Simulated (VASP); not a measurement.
## What spin-orbit coupling changes in ScGe2

What does spin-orbit coupling change in ScGe2, and what does it cost? All runs use r2SCAN. The start is a computed cell from the Materials Project.

Method: r2SCAN; plane waves and PAW (Sc_sv, Ge_d), in the first sound run; inputs show where later runs differ, in VASP 6.6.1.

This is a report of a sequence of runs, with most program output left out.

## (1) The structure

It takes space group Cmcm (No. 63, orthorhombic). The conventional cell has a = 3.858 Å, b = 15.092 Å, c = 3.792 Å, α = 90.00°, β = 90.00°, γ = 90.00°. Sc has 10 Ge at 2.80 to 3.07 Å nearest. Ge has 2 Ge at 2.53 Å and 6 Sc at 2.80 to 3.07 Å nearest. Nearest to Ge lie 4 Ge at 2.71 Å and 4 Sc at 2.91 to 2.94 Å. Farther neighbours are not listed.

## (2) Reference run

A single point gives energy, forces and stress at these settings. r2SCAN adds the kinetic-energy density, costs more than a GGA and is run with LASPH.

File INCAR:

```
SYSTEM = ScGe2
PREC = Accurate
ENCUT = 410
EDIFF = 1E-06
NELM = 100
ISMEAR = -1
SIGMA = 0.05
LREAL = .FALSE.
ALGO = Normal
METAGGA = R2SCAN
LASPH = .TRUE.
NBANDS = 48
LORBIT = 11
LWAVE = .FALSE.
LCHARG = .FALSE.
KPAR = 4
ISIF = 2
```

File POSCAR:

```
ScGe2
1.0
    0.0000000000      0.0000000000     -3.7918172400
   -3.8578657792      0.0000000000      0.0000000000
   -1.9289328896      7.5461424726      0.0000000000
Sc Ge
2 4
Direct
    0.2500000000      0.8968537000      0.2062926000
    0.7500000000      0.1031463000      0.7937074000
    0.2500000000      0.5554369800      0.8891260400
    0.7500000000      0.4445630200      0.1108739600
    0.2500000000      0.2521222200      0.4957555600
    0.7500000000      0.7478777800      0.5042444400
```

File KPOINTS:

```
Automatic mesh
0
Gamma
7 7 7
0 0 0
```

Potentials, in the order of the species: Sc_sv and Ge_d (PBE family, release 64).

Command:

```console
$ mpirun -np 4 vasp_std
```

Wall time 1.8 min (4 MPI ranks of Intel Xeon 6975P-C (Granite Rapids), shared host); peak memory 1.3 GiB; 6.7 min of CPU time.

The PAW data sets were made with PBE, which is usual practice but a small mismatch for other functionals.

Numbers from this step:

| Property | Result |
| --- | --- |
| SCF cycles | 14 |
| electrons | 78 |
| bands | 48 |
| irreducible k-points | 64 |
| symmetry operations | 8 |
| free energy (TOTEN) | -81.7037 eV |
| energy at zero smearing | -81.6953 eV |
| Fermi energy | 6.184 eV |
| pressure | -0.1718 GPa |
| metallic | yes |

The pressure is -0.17 GPa and the largest force 0.043 eV/Å, so the cell is not at a minimum at these settings.

## (3) Band structure (r2SCAN)

Levels along the symmetry lines show where the bands peak and cross; KPOINTS_OPT computes them in the converged potential.

INCAR: that of step 2 with these lines changed.

```diff
@@ -11,3 +11,3 @@
 LASPH = .TRUE.
-NBANDS = 48
+NBANDS = 58
 LORBIT = 11
@@ -16,2 +16 @@
 KPAR = 4
-ISIF = 2
```

POSCAR is that of step 2.

KPOINTS is that of step 2.

File KPOINTS_OPT:

```
Line mode
16
Line-mode
Reciprocal
  0.00000000   0.00000000   0.00000000 GAMMA
  0.00000000  -0.53267038  -0.26633519 X

  0.00000000  -0.53267038  -0.26633519 X
  0.00000000  -0.50000000   0.00000000 S

  0.00000000  -0.50000000   0.00000000 S
 -0.50000000  -0.50000000   0.00000000 R

 -0.50000000  -0.50000000   0.00000000 R
 -0.50000000  -0.53267038  -0.26633519 A

 -0.50000000  -0.53267038  -0.26633519 A
 -0.50000000   0.00000000   0.00000000 Z

 -0.50000000   0.00000000   0.00000000 Z
  0.00000000   0.00000000   0.00000000 GAMMA

  0.00000000   0.00000000   0.00000000 GAMMA
  0.00000000   0.00000000   0.50000000 Y

  0.00000000   0.00000000   0.50000000 Y
  0.00000000  -0.46732962   0.26633519 X1

  0.00000000  -0.46732962   0.26633519 X1
 -0.50000000  -0.46732962   0.26633519 A1

 -0.50000000  -0.46732962   0.26633519 A1
 -0.50000000   0.00000000   0.50000000 T

 -0.50000000   0.00000000   0.50000000 T
  0.00000000   0.00000000   0.50000000 Y

 -0.50000000   0.00000000   0.00000000 Z
 -0.50000000   0.00000000   0.50000000 T
```

Command:

```console
$ mpirun -np 4 vasp_std
```

The job ended after 5.6 min (4 MPI ranks; peak memory 1.9 GiB).

Spin-orbit coupling is off here; it would split degenerate levels. The cell is typed on its shortest vectors, so the axes of tensors and the coordinates of k-points follow the printed cell and not the standard setting.

This step gave:

| Item | Value |
| --- | --- |
| bands | 58 |
| pressure | -0.1561 GPa |

The electronic bands at the labelled points (eV, zero at the Fermi level; # counts the bands kept):

| point | #8 | #9 | #10 | #11 | #12 | #13 | #14 | #15 |
| --- | --- | --- | --- | --- | --- | --- | --- | --- |
| Γ | -1.67 | -1.57 | -1.46 | -0.56 | 0.72 | 2.32 | 2.56 | 2.56 |
| 0.47 of the way | -1.40 | -1.18 | -0.77 | -0.02 | 0.71 | 1.07 | 1.72 | 2.48 |
| X | -2.12 | -0.24 | -0.12 | 0.79 | 0.88 | 1.19 | 1.68 | 1.80 |
| 0.53 of the way | -1.85 | -0.54 | -0.05 | 0.81 | 0.86 | 1.15 | 1.54 | 1.79 |
| S | -1.43 | -0.86 | -0.02 | 0.82 | 0.89 | 1.09 | 1.47 | 1.79 |
| 0.53 of the way | -2.87 | -2.53 | -1.75 | -0.81 | -0.73 | 2.25 | 2.35 | 2.78 |
| R | -3.07 | -2.60 | -2.60 | -1.25 | -1.25 | 3.05 | 3.05 | 3.30 |
| 0.53 of the way | -3.00 | -2.67 | -2.67 | -1.24 | -1.24 | 3.03 | 3.03 | 3.28 |
| A | -2.89 | -2.75 | -2.75 | -1.24 | -1.24 | 3.01 | 3.01 | 3.26 |
| 0.53 of the way | -2.75 | -1.89 | -1.89 | -0.46 | -0.46 | 1.64 | 1.64 | 3.35 |
| Z | -1.11 | -0.24 | -0.24 | 0.98 | 0.98 | 1.15 | 1.15 | 2.67 |
| 0.47 of the way | -1.36 | -1.04 | -0.56 | 0.23 | 0.65 | 1.28 | 1.95 | 2.43 |
| Γ | -1.67 | -1.57 | -1.46 | -0.56 | 0.72 | 2.32 | 2.56 | 2.56 |
| 0.47 of the way | -1.68 | -1.45 | -0.82 | -0.40 | 0.70 | 2.31 | 2.44 | 2.52 |
| Y | -1.70 | -1.44 | -0.83 | -0.05 | 1.03 | 2.23 | 2.29 | 2.44 |
| 0.47 of the way | -1.41 | -1.30 | -0.67 | 1.16 | 1.19 | 1.49 | 1.50 | 1.76 |
| X1 | -2.12 | -0.24 | -0.12 | 0.79 | 0.88 | 1.19 | 1.68 | 1.80 |
| 0.47 of the way | -2.36 | -2.07 | -2.04 | -0.67 | -0.47 | 2.20 | 2.48 | 2.62 |
| A1 | -2.89 | -2.75 | -2.75 | -1.24 | -1.24 | 3.01 | 3.01 | 3.26 |
| 0.53 of the way | -2.45 | -1.97 | -1.97 | -1.37 | -1.37 | 2.69 | 2.69 | 2.93 |
| T | -2.10 | -0.93 | -0.93 | 0.38 | 0.38 | 1.09 | 1.09 | 3.00 |
| 0.53 of the way | -1.34 | -0.81 | -0.21 | -0.20 | 0.47 | 1.56 | 2.05 | 2.22 |
| Y | -1.70 | -1.44 | -0.83 | -0.05 | 1.03 | 2.23 | 2.29 | 2.44 |
| jump to Z | -1.11 | -0.24 | -0.24 | 0.98 | 0.98 | 1.15 | 1.15 | 2.67 |
| 0.47 of the way | -1.04 | -0.95 | -0.95 | 0.69 | 0.69 | 1.10 | 1.10 | 2.97 |
| T | -2.10 | -0.93 | -0.93 | 0.38 | 0.38 | 1.09 | 1.09 | 3.00 |

Of the projections kept (Sc, Ge), the largest for each band there; the rest of the weight can lie on other orbitals:

| point | #8 | #9 | #10 | #11 | #12 | #13 | #14 | #15 |
| --- | --- | --- | --- | --- | --- | --- | --- | --- |
| Γ | Ge 0.74 | Ge 0.62 | Ge 0.64 | Sc 0.77 | Sc 0.57 | Sc 0.95 | Sc 0.93 | Sc 0.96 |
| X | Ge 0.67 | Sc 0.52 | Ge 0.53 | Sc 0.71 | Sc 0.55 | Sc 0.62 | Ge 0.88 | Ge 0.52 |
| S | Ge 0.53 | Ge 0.66 | Sc 0.54 | Ge 0.66 | Sc 0.76 | Sc 0.73 | Ge 0.81 | Ge 0.51 |
| R | Ge 0.70 | Ge 0.72 | Ge 0.72 | Ge 0.51 | Ge 0.51 | Sc 0.79 | Sc 0.79 | Sc 0.92 |
| A | Ge 0.64 | Ge 0.77 | Ge 0.77 | Ge 0.52 | Ge 0.52 | Sc 0.63 | Sc 0.63 | Sc 0.96 |
| Z | Sc 0.52 | Sc 0.63 | Sc 0.63 | Ge 0.60 | Ge 0.60 | Ge 0.64 | Ge 0.64 | Ge 0.79 |

There is no gap at this level.

## (4) Bands along the symmetry lines (r2SCAN + SOC)

This step: r2SCAN, spin-orbit coupling; plane waves and PAW (Sc_sv, Ge_d) (VASP 6.6.1).

Levels along the symmetry lines show where the bands peak and cross; KPOINTS_OPT computes them in the converged potential. Spin-orbit coupling needs spinors and the noncollinear program, where each band holds one electron.

INCAR: that of step 3 with these lines changed.

```diff
@@ -11,3 +11,8 @@
 LASPH = .TRUE.
-NBANDS = 58
+LNONCOLLINEAR = .TRUE.
+MAGMOM = 0 0 0 0 0 0 0 0 0 0 0 0 0 0 0 0 0 0
+NBANDS = 96
+GGA_COMPAT = .FALSE.
+LSORBIT = .TRUE.
+LMAXMIX = 4
 LORBIT = 11
```

POSCAR is that of step 3.

KPOINTS is that of step 3.

KPOINTS_OPT is that of step 3.

Command:

```console
$ mpirun -np 4 vasp_ncl
```

The job ended after 39 min (4 MPI ranks; peak memory 5 GiB).

Numbers from this step:

* SCF cycles: 16
* bands: 96
* free energy (TOTEN): -81.7460 eV
* energy at zero smearing: -81.7375 eV
* Fermi energy: 6.183 eV
* pressure: -0.1603 GPa

On-site spin-orbit energy by atom:

| atom | on-site spin-orbit energy (eV) |
| --- | --- |
| Sc1 | -0.0071 |
| Sc2 | -0.0071 |
| Ge3 | -0.0182 |
| Ge4 | -0.0182 |
| Ge5 | -0.0178 |
| Ge6 | -0.0178 |

The electronic bands at the labelled points (eV, zero at the Fermi level; # counts the bands kept):

| point | #17 | #18 | #19 | #20 | #21 | #22 | #23 | #24 |
| --- | --- | --- | --- | --- | --- | --- | --- | --- |
| Γ | -1.55 | -1.55 | -1.46 | -1.46 | -0.56 | -0.56 | 0.72 | 0.72 |
| 0.47 of the way | -1.18 | -1.18 | -0.77 | -0.77 | -0.02 | -0.02 | 0.72 | 0.72 |
| X | -0.25 | -0.25 | -0.12 | -0.12 | 0.79 | 0.79 | 0.88 | 0.88 |
| 0.53 of the way | -0.54 | -0.54 | -0.05 | -0.05 | 0.81 | 0.81 | 0.86 | 0.86 |
| S | -0.86 | -0.86 | -0.02 | -0.02 | 0.82 | 0.82 | 0.89 | 0.89 |
| 0.53 of the way | -2.53 | -2.53 | -1.75 | -1.75 | -0.81 | -0.81 | -0.73 | -0.73 |
| R | -2.60 | -2.60 | -2.60 | -2.60 | -1.25 | -1.25 | -1.25 | -1.25 |
| 0.53 of the way | -2.67 | -2.67 | -2.66 | -2.66 | -1.24 | -1.24 | -1.24 | -1.24 |
| A | -2.76 | -2.76 | -2.72 | -2.72 | -1.24 | -1.24 | -1.24 | -1.24 |
| 0.53 of the way | -1.90 | -1.90 | -1.89 | -1.89 | -0.47 | -0.47 | -0.44 | -0.44 |
| Z | -0.24 | -0.24 | -0.24 | -0.24 | 0.96 | 0.96 | 0.96 | 0.96 |
| 0.47 of the way | -1.04 | -1.04 | -0.56 | -0.56 | 0.23 | 0.23 | 0.65 | 0.65 |
| Γ | -1.55 | -1.55 | -1.46 | -1.46 | -0.56 | -0.56 | 0.72 | 0.72 |
| 0.47 of the way | -1.45 | -1.45 | -0.81 | -0.81 | -0.40 | -0.40 | 0.70 | 0.70 |
| Y | -1.44 | -1.44 | -0.83 | -0.83 | -0.05 | -0.05 | 1.03 | 1.03 |
| 0.47 of the way | -1.29 | -1.29 | -0.66 | -0.66 | 1.14 | 1.14 | 1.20 | 1.20 |
| X1 | -0.25 | -0.25 | -0.12 | -0.12 | 0.79 | 0.79 | 0.88 | 0.88 |
| 0.47 of the way | -2.08 | -2.08 | -2.03 | -2.03 | -0.67 | -0.67 | -0.46 | -0.46 |
| A1 | -2.76 | -2.76 | -2.72 | -2.72 | -1.24 | -1.24 | -1.24 | -1.24 |
| 0.53 of the way | -1.97 | -1.97 | -1.96 | -1.96 | -1.37 | -1.37 | -1.36 | -1.36 |
| T | -0.93 | -0.93 | -0.93 | -0.93 | 0.38 | 0.38 | 0.38 | 0.38 |
| 0.53 of the way | -0.81 | -0.81 | -0.21 | -0.21 | -0.20 | -0.20 | 0.48 | 0.48 |
| Y | -1.44 | -1.44 | -0.83 | -0.83 | -0.05 | -0.05 | 1.03 | 1.03 |
| jump to Z | -0.24 | -0.24 | -0.24 | -0.24 | 0.96 | 0.96 | 0.96 | 0.96 |
| 0.47 of the way | -0.95 | -0.95 | -0.95 | -0.95 | 0.68 | 0.68 | 0.68 | 0.68 |
| T | -0.93 | -0.93 | -0.93 | -0.93 | 0.38 | 0.38 | 0.38 | 0.38 |

Of the projections kept (Sc, Ge), the largest for each band there; the rest of the weight can lie on other orbitals:

| point | #17 | #18 | #19 | #20 | #21 | #22 | #23 | #24 |
| --- | --- | --- | --- | --- | --- | --- | --- | --- |
| Γ | Ge 0.64 | Ge 0.64 | Ge 0.64 | Ge 0.64 | Sc 0.77 | Sc 0.77 | Sc 0.57 | Sc 0.57 |
| X | Sc 0.51 | Sc 0.51 | Ge 0.52 | Ge 0.52 | Sc 0.71 | Sc 0.71 | Sc 0.55 | Sc 0.55 |
| S | Ge 0.66 | Ge 0.66 | Sc 0.54 | Sc 0.54 | Ge 0.66 | Ge 0.66 | Sc 0.76 | Sc 0.76 |
| R | Ge 0.72 | Ge 0.72 | Ge 0.72 | Ge 0.72 | Ge 0.51 | Ge 0.51 | Ge 0.51 | Ge 0.51 |
| A | Ge 0.76 | Ge 0.76 | Ge 0.77 | Ge 0.77 | Ge 0.52 | Ge 0.52 | Ge 0.52 | Ge 0.52 |
| Z | Sc 0.63 | Sc 0.63 | Sc 0.63 | Sc 0.63 | Ge 0.61 | Ge 0.61 | Ge 0.61 | Ge 0.61 |

There is no gap at this level. Without the coupling there was no gap either. The run took 6.9 times the core time, with 96 spinor bands against 58.

Of the bands kept, 6 cross the Fermi level on this path (spinor bands, one electron each).

## (5) Density of states (r2SCAN)

This step: r2SCAN; plane waves and PAW (Sc_sv, Ge_d) (VASP 6.6.1).

Here the states are counted by energy and projected on the atoms.

File INCAR:

```
SYSTEM = ScGe2
PREC = Accurate
ENCUT = 410
EDIFF = 1E-06
NELM = 100
ISMEAR = -5
SIGMA = 0.05
LREAL = .FALSE.
ALGO = Normal
METAGGA = R2SCAN
LASPH = .TRUE.
NBANDS = 58
LORBIT = 11
LWAVE = .FALSE.
LCHARG = .FALSE.
KPAR = 4
NEDOS = 2001
```

POSCAR is that of step 4.

KPOINTS is that of step 4.

Command:

```console
$ mpirun -np 4 vasp_std
```

Run time: 2.1 min. Hardware: 4 MPI ranks; peak memory 1.4 GiB; 8.3 min of CPU time.

With tetrahedra the forces and stress of a metal are not exact derivatives of the energy.

Numbers from this step:

```yaml
scf_cycles: 15
bands: 58
free_energy_toten: -81.6896 eV
fermi_energy: 6.130 eV
pressure: -0.1860 GPa
dos_at_the_fermi_level: 2.476 states/eV/cell
```

The density of states has structure finer than the step of the table below, so its rows give means over 0.5 eV, whole bins alone (the curve runs from -12.0 to 3.09 eV). Peaks (eV: height): total -8.05: 2.42, -7.71: 2.48, -4.34: 3.25, -0.97: 4.52; Sc d -0.97: 1.08; Ge p -4.34: 1.08, -2.90: 1.13, -2.21: 1.42, -0.97: 1.28; Ge s -10.94: 1.02, -8.05: 1.27, -7.71: 1.39; Ge d -7.71: 0.0369, -0.35: 0.103, 2.06: 0.167, 2.74: 0.243.

States under -12.0 eV and over 3.1 eV are left out. The density of states by energy, zero at the Fermi level; means over each step; values in states/eV/cell:

| energy (eV) | total | Sc d | Ge p | Ge s | Ge d | Sc p | Sc s |
| --- | --- | --- | --- | --- | --- | --- | --- |
| -11.5 | 0.913 | 0.00276 | 0.0236 | 0.480 | 0.00256 | 0.0114 | 0.0228 |
| -11.0 | 1.56 | 0.0102 | 0.0533 | 0.837 | 0.00597 | 0.0285 | 0.0228 |
| -10.5 | 1.48 | 0.0138 | 0.0671 | 0.782 | 0.00610 | 0.0257 | 0.0176 |
| -10.0 | 1.50 | 0.0191 | 0.0834 | 0.781 | 0.00688 | 0.0235 | 0.0147 |
| -9.5 | 1.18 | 0.0212 | 0.0703 | 0.621 | 0.00753 | 0.0185 | 0.00714 |
| -9.0 | 0.638 | 0.0124 | 0.0408 | 0.332 | 0.00487 | 0.00887 | 0.00320 |
| -8.5 | 1.17 | 0.0260 | 0.0896 | 0.588 | 0.00858 | 0.0152 | 0.00795 |
| -8.0 | 1.56 | 0.0407 | 0.111 | 0.817 | 0.0150 | 0.0195 | 0.00724 |
| -7.5 | 1.73 | 0.0467 | 0.117 | 0.879 | 0.0172 | 0.0223 | 0.0195 |
| -7.0 | 1.42 | 0.0464 | 0.101 | 0.727 | 0.0134 | 0.0159 | 0.0153 |
| -6.5 | 0.932 | 0.0282 | 0.0748 | 0.475 | 0.00782 | 0.0107 | 0.0119 |
| -6.0 | 0.677 | 0.0178 | 0.0600 | 0.339 | 0.00491 | 0.0107 | 0.00814 |
| -5.5 | 0.253 | 0.00828 | 0.0273 | 0.125 | 0.00205 | 0.00233 | 0.00206 |
| -5.0 | 0.648 | 0.0240 | 0.173 | 0.115 | 0.00439 | 0.00882 | 0.0247 |
| -4.5 | 2.09 | 0.0900 | 0.662 | 0.111 | 0.0181 | 0.0386 | 0.110 |
| -4.0 | 1.98 | 0.0970 | 0.646 | 0.116 | 0.0218 | 0.0383 | 0.0845 |
| -3.5 | 1.91 | 0.105 | 0.634 | 0.101 | 0.0250 | 0.0576 | 0.0603 |
| -3.0 | 2.90 | 0.205 | 0.991 | 0.109 | 0.0444 | 0.0952 | 0.0646 |
| -2.5 | 3.05 | 0.292 | 1.06 | 0.0956 | 0.0500 | 0.104 | 0.0389 |
| -2.0 | 3.79 | 0.492 | 1.29 | 0.0938 | 0.0644 | 0.117 | 0.0358 |
| -1.5 | 3.35 | 0.615 | 1.05 | 0.0732 | 0.0660 | 0.0853 | 0.0225 |
| -1.0 | 3.83 | 0.901 | 1.08 | 0.106 | 0.0873 | 0.0687 | 0.0200 |
| -0.5 | 3.43 | 0.978 | 0.881 | 0.101 | 0.0949 | 0.0397 | 0.0141 |
| 0.0 | 2.52 | 0.798 | 0.629 | 0.0787 | 0.0726 | 0.0204 | 0.00959 |
| 0.5 | 1.73 | 0.597 | 0.418 | 0.0608 | 0.0509 | 0.0117 | 0.00695 |
| 1.0 | 1.22 | 0.472 | 0.233 | 0.0746 | 0.0436 | 0.00967 | 0.00547 |
| 1.5 | 2.46 | 1.05 | 0.447 | 0.108 | 0.0967 | 0.0178 | 0.0231 |
| 2.0 | 3.61 | 1.86 | 0.464 | 0.158 | 0.141 | 0.0267 | 0.0283 |
| 2.5 | 4.93 | 2.81 | 0.441 | 0.246 | 0.188 | 0.0415 | 0.0542 |

Force by atom:

| atom | x (eV/Å) | y (eV/Å) | z (eV/Å) | size |
| --- | --- | --- | --- | --- |
| Sc1 | 0.0000 | 0.0013 | 0.0000 | 0.0013 |
| Sc2 | 0.0000 | -0.0013 | 0.0000 | 0.0013 |
| Ge3 | 0.0000 | -0.0565 | 0.0000 | 0.0565 |
| Ge4 | 0.0000 | 0.0565 | 0.0000 | 0.0565 |
| Ge5 | 0.0000 | -0.0228 | 0.0000 | 0.0228 |
| Ge6 | 0.0000 | 0.0228 | 0.0000 | 0.0228 |

Of the states within 0.3 eV of the Fermi level, the largest shares in the PAW spheres are Sc d 32 % and Ge p 25 %. The rest lies in smaller channels or between the spheres.

## (6) Density of states (r2SCAN + SOC)

This step: r2SCAN, spin-orbit coupling; plane waves and PAW (Sc_sv, Ge_d) (VASP 6.6.1).

INCAR: that of step 5 with these lines changed.

```diff
@@ -11,3 +11,8 @@
 LASPH = .TRUE.
-NBANDS = 58
+LNONCOLLINEAR = .TRUE.
+MAGMOM = 0 0 0 0 0 0 0 0 0 0 0 0 0 0 0 0 0 0
+NBANDS = 96
+GGA_COMPAT = .FALSE.
+LSORBIT = .TRUE.
+LMAXMIX = 4
 LORBIT = 11
```

POSCAR is that of step 5.

KPOINTS is that of step 5.

Command:

```console
$ mpirun -np 4 vasp_ncl
```

Run time: 14 min. Hardware: 4 MPI ranks; peak memory 3.3 GiB; 54 min of CPU time.

This step gave:

| Quantity | Value |
| --- | --- |
| SCF cycles | 16 |
| bands | 96 |
| free energy (TOTEN) | -81.7319 eV |
| Fermi energy | 6.129 eV |
| pressure | -0.2085 GPa |
| DOS at the Fermi level | 2.484 states/eV/cell |

On-site spin-orbit energy by atom:

| atom | on-site spin-orbit energy (eV) |
| --- | --- |
| Sc1 | -0.0071 |
| Sc2 | -0.0071 |
| Ge3 | -0.0183 |
| Ge4 | -0.0183 |
| Ge5 | -0.0179 |
| Ge6 | -0.0179 |

(Part 1 of 2 ends here.)

[Lines on the potential files, build, host, timing and source positions are cut from VASP's logs without a mark.]

[Logs are printed without paths, hosts, clocks, repeated set-up lines and the standing remarks that a program may print on its own settings, such as how far it seeks lower states.]

[Hosts, paths, dates, database ids (printed as entryN), source tags and the programs' standing remarks are cut or masked in the printed files.]

[A measured line is paired with the nearest computed mode of its activity, which favours agreement.]

[In band tables of VASP the shares of atoms and orbitals are scaled to a sum of 1 inside the atoms' spheres.]
